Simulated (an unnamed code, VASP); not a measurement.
# SiTe2: VASP beside the unnamed code

Aim: how closely do two programs agree when they are given the same cell, functional and k mesh? The cell is taken from a series of runs on this material, whose earlier steps may have relaxed, scaled, displaced or heated it; both programs get it as it stands.

Program: the unnamed code. Level of theory: plane waves, with VASP 6.6.1 beside it; PBE. Results are calculated unless marked as measured.

**1. Starting point**

The cell holds 3 atoms: 1 Si and 2 Te. Its edges and angles: a = 3.578 Å, b = 3.498 Å, c = 31.000 Å, α = 90.0°, β = 90.0°, γ = 120.8°. Vacuum lies along c.

**2. The unnamed code: zone-centre phonons, PBE**

The unnamed code runs on its PAW soft_1 files.

Second derivatives magnify differences that forces hide, and they need a tight electronic threshold.

File input.yaml:

```yaml
crystal:
  lattice:
    - [3.57804124, 0.0, 0.0]
    - [-1.78902062, 3.0057143713, 0.0]
    - [0.0, 0.0, 31.0]
  atoms:
    - { symbol: Si, position: [0.3285341589, 0.6570683179, 0.3225806452] }
    - { symbol: Te, position: [0.6690662538, 0.3381325078, 0.3846683053] }
    - { symbol: Te, position: [0.6690662538, 0.3381325078, 0.2604929851] }
  periodic: [true, true, false]
kpoints:
  mp_grid: { grid: [15, 15, 1] }
hamiltonian:
  xc: pbe
  pseudopotentials: { kind: paw, paw: { folder: soft_1 } }
scf:
  occupations: { method: methfessel_paxton, width: 0.2 }
output:
  eigenvalues: true
phonons:
  method: dfpt
```

The run is started by

```console
dft run input.yaml --threads 4 --pin off --max-ram 16384MiB --backend cpu --events-out ev --progress --plain --runs-dir out
```

Numbers of over 12 decimals in the logs are rounded to 6 here.

What it wrote:

```text
Warning: crystal.symmetry: narrowed to the stabiliser of the run's FFT grids — unitary ops 4 → 2. A phonons.method: dfpt run fills in the rows of the dynamical matrix that it does not solve by its symmetry operations, which is exact only for operations that map its FFT grids onto themselves: filled in by any other, the frequencies could depend on the order in which like atoms are typed, or, by more than the grids' own error, on where the crystal sits among the grids' points. Excluded: 2 operations. The run can therefore solve more perturbations, solve them on more k-points, or both, and cost more. [rest of the remark cut]
Engine: dft, aarch64-unknown-linux-gnu
Pseudopotentials: kind: paw
Pseudopotential: Si, paw, valence charge 4, recommended cutoff 420 eV (normal), soft_1/Si.paw
Pseudopotential: Te, paw, valence charge 16, recommended cutoff 420 eV (normal), soft_1/Te.paw
Functional definition: PBE
  parameter kappa = 0.804
  parameter beta = 0.066725
  exchange = pbe_x(kappa = kappa, mu = beta*pi^2/3)
  correlation = pbe_c(beta = beta)
Crystal: 3 atoms, lattice volume = 333.392 Å³
Basis set: ecut = 420 eV, 6453 PW (Γ), exchange–correlation on 48×48×432 points (8 copies of the dense FFT grid, shifted against one another)
Bands: 22, of which v1, the nominal top of the filled ones, is band 18 counted from 1 (17 counted from 0)
Symmetry: 4 space group operations
k-points: 64 of 225 (irreducible under 2 space group operations, time reversal used)
Non-local potential: Si, projectors of the file, l = 0: 2, l = 1: 2, l = 2: 1
Non-local potential: Te, projectors of the file, l = 0: 2, l = 1: 2, l = 2: 2, l = 3: 1
PAW form: soft (Blöchl's): semilocal exchange-correlation on the pseudo side does not see the compensation charge
PAW one-centre angular grid: Si, 110 points (default); XC on 64 Gauss nodes
PAW one-centre angular grid: Te, 590 points (default); XC on 64 Gauss nodes
Initial density: superposition of atomic densities (neutral atoms: chi_scale 0, normalization atom)
Initial wavefunctions: pseudopotential atomic-orbital guess
Functional: x = pbe(κ = 0.804, μ = 0.219515), c = pbe(β = 0.066725)
iter 1 solved again at ethr=1.86e-3 eV; its pass at ethr=3.10e-3 eV (dr2=6.69e-1 eV) is discarded
SCF iter   1: F=—  HF=-14595.135947 eV  |F-HF|=—  |Δ(HF+E_count)|=         —  Δρ=8.49e-3  dr2=7.00e-1  ethr=1.86e-3  ⟨swp⟩=1.5  Hψ=13227  notcnv=0
preconditioner: auto → LDOS  [metal: Δε(μ)=0.059 eV  Ē_g=8.050 eV  σ=0.200 eV  W_gap=0.24  n_scr=18 (ndim 8)  ℏωp=8.1 eV  f_vac=0.730  D(μ)=1.34/eV (n_scr^D=8)  β→1.0]
SCF iter   2: F=—  HF=-14595.080939 eV  |F-HF|=—  |Δ(HF+E_count)|=   5.50e-2  S|Δr|=    0.00e0  Δρ=4.13e-3  dr2=3.48e-1  ethr=1.86e-3  ⟨swp⟩=4.9  Hψ=3673  notcnv=0  defer=4
SCF iter   3: F=—  HF=-14595.027605 eV  |F-HF|=—  |Δ(HF+E_count)|=   5.33e-2  S|Δr|=    0.00e0  Δρ=1.35e-3  dr2=1.92e-2  ethr=9.67e-4  ⟨swp⟩=3.9  Hψ=3495  notcnv=0  defer=11
SCF iter   4: F=—  HF=-14595.024202 eV  |F-HF|=—  |Δ(HF+E_count)|=   3.40e-3  S|Δr|=    0.00e0  Δρ=2.19e-4  dr2=3.21e-4  ethr=5.35e-5  ⟨swp⟩=3.7  Hψ=2908  notcnv=0  defer=9
SCF iter   5: F=—  HF=-14595.024254 eV  |F-HF|=—  |Δ(HF+E_count)|=   5.17e-5  S|Δr|=    0.00e0  Δρ=3.51e-5  dr2=3.37e-6  ethr=8.91e-7  ⟨swp⟩=3.8  Hψ=2965  notcnv=0  defer=9
SCF iter   6: F=—  HF=-14595.024302 eV  |F-HF|=—  |Δ(HF+E_count)|=   4.81e-5  S|Δr|=    0.00e0  Δρ=6.43e-6  dr2=1.58e-7  ethr=9.37e-9  ⟨swp⟩=3.6  Hψ=3302  notcnv=0  defer=9
SCF iter   7: F=—  HF=-14595.024302 eV  |F-HF|=—  |Δ(HF+E_count)|=   1.34e-7  S|Δr|=    0.00e0  Δρ=1.40e-6  dr2=6.73e-9  ethr=4.40e-10  ⟨swp⟩=3.3  Hψ=3133  notcnv=0  defer=9
SCF iter   8: F=—  HF=-14595.024302 eV  |F-HF|=—  |Δ(HF+E_count)|=   1.88e-8  S|Δr|=    0.00e0  Δρ=4.47e-7  dr2=6.87e-10  ethr=1.87e-11  ⟨swp⟩=3.5  Hψ=3292  notcnv=0  defer=9
SCF iter   9: F=—  HF=-14595.024302 eV  |F-HF|=—  |Δ(HF+E_count)|=   1.93e-9  S|Δr|=    0.00e0  Δρ=8.35e-8  dr2=1.95e-11  ethr=1.91e-12  ⟨swp⟩=3.2  Hψ=3125  notcnv=0  defer=9
SCF iter  10: F=-14595.024302 eV  HF=-14595.024302 eV  |F-HF|=1.42e-10  |Δ(HF+E_count)|=  9.53e-10  S|Δr|=    0.00e0  Δρ=1.89e-8  dr2=8.85e-13  ethr=1.00e-12  ⟨swp⟩=16.1  Hψ=11837  notcnv=0
SCF 1 converged in 10 iterations: F = -14595.024302 eV  dr2 = 8.85e-13
  greatest PAW one-centre occupation: 0.998 electrons in one spin orbital (limit 2), on the Te atom at site 2 (counted from 0), in its partial waves of l = 2
DFPT response loops at Γ: preconditioner auto → none (partly filled bands, converged f_vac=0.735); β = 0.50; Broyden in place of MSR1
SCF converged after 10 iterations
Stability not checked: this state was not tested for a lower state beside it, because cold or Methfessel-Paxton smearing, or corrected tetrahedra, fill the levels in a way that the test cannot read (fill_not_monotonic; see scf.lower_state_search)
Free energy (F): -14595.024302 eV
Harris-Foulkes:  -14595.024302 eV  (|F-HF|=1.42e-10)
Internal energy: -14595.027501 eV  (E = F + TS)
E sigma→0 (E₀):  -14595.025102 eV
Entropy (-TS):   0.003199 eV (1.066 meV/atom)
Fermi energy:    -4.672086 eV
Step filling:    the computed levels leave a gap of 0.0518 eV = 0.3 smearing widths at the electron count; against every level under it full and every level over it empty, smearing changes F+E_penalty+E_count by +1.477 meV and its σ→0 estimate by +0.677 meV
--- Per-component energies (eV) ---
  E_band       = -989.443104
  E_kinetic    = 383.572619
  E_local      = -64101.801356  (includes V_loc(G=0)·N_el)
  E_nonlocal   = 152.521549
  E_hartree    = 31808.204811
  E_xc         = -301.394034
  E_vxc        = -251.444863  (∫ρ·V_xc dr)
  E_paw        = -9850.904549  (= ΣΔE_a)
  E_vpaw       = -788.700838  (= ΣTr[D̂ρ^β])
  E_aug_tail   = 0.000223  (compensation charges beyond the density's cutoff)
  E_ewald      = 27314.773236
  E_smearing   = 0.003199  (= −TS)
  E_closure    = -0.000000  (closes the sum)
  Σ components = -14595.024302   (vs F -14595.024302, Δ=0.00e0)
--- Band table (eV; the first three rows and the last of 64) ---
  k-point 0: bands = [... 14 lower, -4.1595, -3.7653, -3.5864, -2.9899, -2.6939, -1.0481, -0.9436, -0.7927]
  k-point 1: bands = [... 14 lower, -4.5826, -4.3470, -3.2577, -3.2430, -3.1233, -1.2336 (-1.2336°), -0.8922, -0.6731]
  k-point 2: bands = [... 14 lower, -5.8215, -4.7802, -4.4054, -3.4624, -3.1566, -1.7808, -0.6079, -0.4517]
  k-point 63: bands = [... 14 lower, -8.8164, -8.1474, -6.6215, -5.8690, -4.7072, -2.6278, -0.6867, -0.5003]
  ° read free of the cell's end (the report's vacuum.weakly_bound_levels)
--- Phonons (Γ-DFPT): 9 representative perturbations + reference, on 64 of 225 k-points (Σ response iterations 33) ---
  ASR residual: 3.759e-5 → 0.000e0 eV/Å²; symmetrization residual: 1.033e-5 eV/Å²
  The last average, over the group as it would stand without the narrowing to the FFT grids, took up to 1.094e-6 eV/Å² of the zone centre's force constants
  ASR residual per site (eV/Å²): 2.69e-5 3.68e-5 3.76e-5
  Γ frequencies (cm⁻¹): 0.00 0.00 0.00 60.42 62.35 123.27 159.82 167.71 172.09
  non-analytic LO–TO correction: not included (Born effective charges unavailable; polar crystals: no LO–TO splitting at Γ)
```

It took 1.8 min on 4 threads of Arm Neoverse V2, shared host; peak memory 1.7 GiB.

In the SCF lines HF is the Harris–Foulkes energy and dr2 the Hartree energy of the density residual, in eV; the loop may stop once dr2 is under the threshold and the program's other checks hold. Hψ counts applications of the Hamiltonian.

[end of part 1 of 2]

[Lines on the potential files, build, host, timing and source positions are cut from VASP's logs without a mark.]

[Logs are printed without paths, hosts, clocks, repeated set-up lines and the standing remarks that a program may print on its own settings, such as how far it seeks lower states.]

[Hosts, paths, dates, database ids (printed as entryN), source tags and the programs' standing remarks are cut or masked in the printed files.]

[VASP runs that did not converge can be left out without a line of their own.]
